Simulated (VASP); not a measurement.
# BaSbAu in VASP: further runs

Runs on BaSbAu. Level: PBE. Tasks: single point.

Program: VASP 6.6.1. These are calculated values, not measurements. Logs are shortened: lines on timing, memory, paths and dates and some standing lists are left out, and cuts for length are marked.

## (1) The slab as given

The cell holds a slab with vacuum, 6 atoms: a = 4.750 Å, b = 9.336 Å, c = 11.210 Å, α = 90.00°, β = 90.00°, γ = 89.50°.

The cell was built by a generator and needn't be a form met in nature.

## (2) Single point, PBE

INCAR

```
  PREC = Accurate
  ENCUT = 520
  EDIFF = 1E-6
  ISMEAR = 0
  SIGMA = 0.1
  LREAL = False
  LASPH = True
  NELM = 60
  ALGO = Fast
  ISIF = 2
  LWAVE = False
  LCHARG = False
  GGA = PE
  NBANDS = 35
```

KPOINTS

```
regular mesh
0
Gamma
  3 2 2
```

POSCAR

```
BaSbAu
1.0
    4.7497120000      0.0000000000      0.0000000000
    0.0807340000      9.3359470000      0.0000000000
    0.0000000000      0.0000000000     11.2095090000
Ba Au Sb
2 2 2
Direct
    0.4464516502      0.0097881875      0.3286008335
    0.4386576927      0.5275880422      0.2987522469
    0.9296335020      0.2441548779      0.1843004899
    0.3796923259      0.7530631868      0.0592177588
    0.9100449395      0.7446011637      0.1939726352
    0.4589670779      0.2491089549      0.0572225777
```

Potentials or basis: VASP PAW PBE potentials, release 64 (Ba_sv, Au, Sb).

The run is started by

```bash
$ cat potpaw_PBE.64/Ba_sv/POTCAR potpaw_PBE.64/Au/POTCAR potpaw_PBE.64/Sb/POTCAR > POTCAR
$ mpirun -np 1 vasp_std > vasp.out
```

OUTCAR:

```text
PREC = Accurate
   ENCUT = 520
   EDIFF = 1E-6
   ISMEAR = 0
   LREAL = False
   LASPH = True
   NELM = 60
   ISIF = 2
   GGA = PE

 ion  position               nearest neighbor table
   1  0.446  0.010  0.329-   3 3.57   5 3.63   3 3.65   6 3.78   4 3.87   5 3.87   2 4.51
   2  0.439  0.528  0.299-   5 3.25   5 3.42   4 3.42   3 3.74   6 3.75   3 3.82   1 4.51
   3  0.930  0.244  0.184-   6 2.65   6 2.89   1 3.57   1 3.65   2 3.74   2 3.82
   4  0.380  0.753  0.059-   5 2.70   5 2.94   2 3.42   1 3.87
   5  0.910  0.745  0.194-   4 2.70   4 2.94   2 3.25   2 3.42   1 3.63   1 3.87
   6  0.459  0.249  0.057-   3 2.65   3 2.89   2 3.75   1 3.78

  LATTYP: Found a simple monoclinic cell.
 ALAT       =     4.7497120000
 B/A-ratio  =     2.3600397245
 C/A-ratio  =     1.9656551962
 COS(beta)  =    -0.0086473265

  Lattice vectors:

 A1 = (   4.7497120000,   0.0000000000,   0.0000000000)
 A2 = (   0.0000000000,   0.0000000000,  11.2095090000)
 A3 = (  -0.0807340000,  -9.3359470000,   0.0000000000)

Analysis of symmetry for initial positions (statically):
=====================================================================
 Subroutine PRICEL returns:
 Original cell was already a primitive cell.

 Routine SETGRP: Setting up the symmetry group for a
 simple monoclinic supercell.

 Subroutine GETGRP returns: Found  1 space group operations
 (whereof  1 operations were pure point group operations)
 out of a pool of  4 trial point group operations.

The static configuration has the point symmetry C_1 .

Analysis of symmetry for dynamics (positions and initial velocities):
=====================================================================
 Subroutine PRICEL returns:
 Original cell was already a primitive cell.

 Routine SETGRP: Setting up the symmetry group for a
 simple monoclinic supercell.

 Subroutine GETGRP returns: Found  1 space group operations
 (whereof  1 operations were pure point group operations)
 out of a pool of  4 trial point group operations.

The dynamic configuration has the point symmetry C_1 .

 Subroutine INISYM returns: Found  1 space group operations
 (whereof  1 operations are pure point group operations),
 and found     1 'primitive' translations

[... 84 lines left out ...]
   NELM   =     60;   NELMIN=  2; NELMDL= -5     # of ELM steps
   EDIFF  = 0.1E-05   stopping-criterion for ELM
   LREAL  =      F    real-space projection
   EDIFFG = 0.1E-04   stopping-criterion for IOM
   NSW    =      0    number of steps for IOM
   IBRION =     -1    ionic relax: 0-MD 1-quasi-New 2-CG
   NFREE  =      0    steps in history (QN), initial steepest desc. (CG)
   ISIF   =      2    stress and relaxation
   ISYM   =      2    0-nonsym 1-usesym 2-fastsym
   POTIM  = 0.5000    time-step for ionic-motion
   TEBEG  =    0.0;   TEEND  =   0.0 temperature during run
   PSTRESS=    0.0 pullay stress
   NELECT =      52.0000    total number of electrons
   NUPDOWN=      -1.0000    fix difference up-down
   EMIN   =  10.00;   EMAX   =-10.00  energy-range for DOS
   EFERMI =   0.00;   METHOD = LEGACY
   ISMEAR =     0;   SIGMA  =   0.10  broadening in eV -4-tet -1-fermi 0-gaus
   EFERMI_NEDOS =   21; number of points for ismear=-14 and -15
   IALGO  =     68    algorithm
   IMIX   =      4    mixing-type and parameters
     AMIX     =   0.40;   BMIX     =  1.00
     AMIX_MAG =   1.60;   BMIX_MAG =  1.00
  volume/ion in A,a.u.               =      82.84       559.06
  Fermi-wavevector in a.u.,A,eV,Ry     =   0.771386  1.457709  8.095965  0.595037
  Thomas-Fermi vector in A             =   1.872793
   LORBIT       =      0    0 simple, 1 ext, 2 COOP (PROOUT), +10 PAW based schemes
   GGA     = PE    functional components
   LHFCALC =     F    Hartree Fock is set to
   AEXX    =    0.0000 exact exchange contribution
   IVDW    =     0    specifies the selected vdW correction
   LEPSILON=     F    determine dielectric tensor
   LRPA    =     F    only Hartree local field effects (RPA)
 non-spin polarized calculation
 RMM-DIIS sequential band-by-band and
 Gauss-broadening in eV      SIGMA  =   0.10
  energy-cutoff  :      520.00
  volume of cell :      497.06
 maximum number of plane-waves:     13428
 NGX is ok and might be reduce to    36
   NGX = 17   NGY = 35   NGZ = 41

 number of electron      52.0000001 magnetization

 Free energy of the ion-electron system (eV)
  ---------------------------------------------------
  ext. energy  EPLUGINS =         0.00000000
  ---------------------------------------------------
  free energy    TOTEN  =       -18.70109002 eV

  energy without entropy =      -18.66754109  energy(sigma->0) =      -18.68431555

 E-fermi :   0.1273     XC(G=0):  -5.0480

 val. band max:        0.0266496372   @ k =   0.0000   0.0000   0.5000
 cond. band min:       0.1298668968   @ k =   0.0000   0.5000   0.0000
 fundamental gap:      0.1032172595
 Fermi energy:         0.1273226952

 k-point     1 :       0.0000    0.0000    0.0000
  band No.  band energies     occupation
      1     -29.2043      2.00000
      2     -28.6033      2.00000
      3     -14.4198      2.00000
      4     -14.3746      2.00000
      5     -14.2773      2.00000
      6     -13.9373      2.00000
[... 293 lines left out ...]
     34       2.0786      0.00000
     35       2.3440      0.00000

------------------------ aborting loop because EDIFF is reached ----------------------------------------

  FORCE on cell =-STRESS in cart. coord.  units (eV):
  Direction    XX          YY          ZZ          XY          YZ          ZX
  --------------------------------------------------------------------------------------
  -------------------------------------------------------------------------------------
  Total       -2.4043605     -0.7914311     -6.7927985      0.2926875     -1.0168729     -0.0446829
  in kB       -7.7499325     -2.5510058    -21.8951069      0.9434146     -3.2776685     -0.1440257
  external PRESSURE =     -10.7320151 kB  Pullay stress =       0.0000000 kB

 VOLUME and BASIS-vectors are now :
 -----------------------------------------------------------------------------
  energy-cutoff  :      520.00
  volume of cell :      497.06
      direct lattice vectors                 reciprocal lattice vectors
     4.749712000  0.000000000  0.000000000     0.210539081 -0.001820668  0.000000000
     0.080734000  9.335947000  0.000000000     0.000000000  0.107112862  0.000000000
     0.000000000  0.000000000 11.209509000     0.000000000  0.000000000  0.089209973

 POSITION                                       TOTAL-FORCE (eV/Angst)
 -----------------------------------------------------------------------------------
      2.12131      0.09138      3.68345        -0.035145     -0.040116     -1.285067
      2.12609      4.92553      3.34887        -0.207673     -0.711437     -0.698274
      4.43520      2.27942      2.06592         0.465212      0.036704     -0.111516
      1.86423      7.03056      0.66380         0.278731      0.091259      1.125805
      4.38257      6.95156      2.17434        -0.028835      0.639735     -0.244033
      2.20007      2.32567      0.64144        -0.472290     -0.016144      1.213085
 -----------------------------------------------------------------------------------
    total drift:                                0.000064      0.000083     -0.001710

  FREE ENERGIE OF THE ION-ELECTRON SYSTEM (eV)
  ---------------------------------------------------
  free  energy   TOTEN  =       -18.7010900205 eV

  energy  without entropy=      -18.6675410876  energy(sigma->0) =      -18.68431555
```

It took 2.4 min on 1 thread of Intel Xeon 6975P-C (Granite Rapids), shared host; peak memory 0.56 GiB.

What came out:

```yaml
Free_energy: -18.7011 eV
Largest_force: 1.302 eV/Å
Band_gap_on_the_k_mesh: none (metal or under the smearing width)
```

Forces on the atoms (eV/Å):
```
Ba  -0.035 -0.040 -1.285
Ba  -0.208 -0.711 -0.698
Au   0.465  0.037 -0.112
Au   0.279  0.091  1.126
Sb  -0.029  0.640 -0.244
Sb  -0.472 -0.016  1.213
```

Caveat: the k mesh is coarse (spacing up to 0.44 Å⁻¹), so the values aren't converged. Spin-orbit coupling is left out, which matters for the levels of Au, Ba, Sb.

## (3) Single point, PBE

INCAR

```
PREC = Accurate
ENCUT = 520
EDIFF = 1E-6
ISMEAR = 0
SIGMA = 0.1
LREAL = False
LASPH = True
NELM = 100
ALGO = Fast
ISIF = 2
LWAVE = False
LCHARG = True
GGA = PE
LELF = True
LVHAR = True
NBANDS = 35
```

KPOINTS

```
Automatic mesh
0
Gamma
  3 2 2
```

POSCAR

```
BaSbAu
1.0
    4.7497120000      0.0000000000      0.0000000000
    0.0807340000      9.3359470000      0.0000000000
    0.0000000000      0.0000000000     11.2095090000
Ba Au Sb
2 2 2
Direct
    0.4476160817      0.0077727519      0.3294280775
    0.4403740940      0.5281774843      0.2958877146
    0.9452545992      0.2371106006      0.1809136332
    0.3698619796      0.7562627551      0.0575996683
    0.9039005760      0.7484032418      0.2020034062
    0.4524946809      0.2531347918      0.0595859283
```

Potentials or basis: VASP PAW PBE potentials, release 64 (Ba_sv, Au, Sb).

The run is started by

```bash
$ cat potpaw_PBE.64/Ba_sv/POTCAR potpaw_PBE.64/Au/POTCAR potpaw_PBE.64/Sb/POTCAR > POTCAR
$ mpirun -np 1 vasp_std > vasp.out
```

Wall time 2.5 min (1 thread of Intel Xeon 6975P-C (Granite Rapids), shared host); peak memory 0.56 GiB.

It converged, with:

```
Free energy            : -18.7288 eV
Largest force          : 1.279 eV/Å
Band gap on the k mesh : 0.04 eV, indirect (least direct gap 0.09 eV)
```

Forces on the atoms (eV/Å):
```
Ba  -0.083  0.011 -1.248
Ba  -0.328 -0.813 -0.621
Au   0.116  0.096 -0.188
Au   0.146  0.076  1.251
Sb   0.278  0.711 -0.464
Sb  -0.129 -0.081  1.270
```

Levels at points of the mesh, in eV from the valence-band top:
```
           k point  band 23  band 24  band 25  band 26  band 27  band 28  band 29  band 30
(0.00, 0.00, 0.00)    -1.76    -0.61    -0.47    -0.13     0.04     0.51     0.70     1.16
(0.00, 0.50, 0.00)    -1.21    -1.00    -0.41     0.00     0.28     0.38     0.83     1.15
(0.00, 0.00, 0.50)    -1.76    -0.61    -0.47    -0.05     0.05     0.53     0.72     0.91
(0.00, 0.50, 0.50)    -1.20    -0.99    -0.41     0.00     0.34     0.44     0.83     1.03
```

Caveat: the k mesh is coarse (spacing up to 0.44 Å⁻¹), so the values aren't converged; spin-orbit coupling is left out, which moves the levels of the heavy elements.

(Part 1 of 2 ends here.)
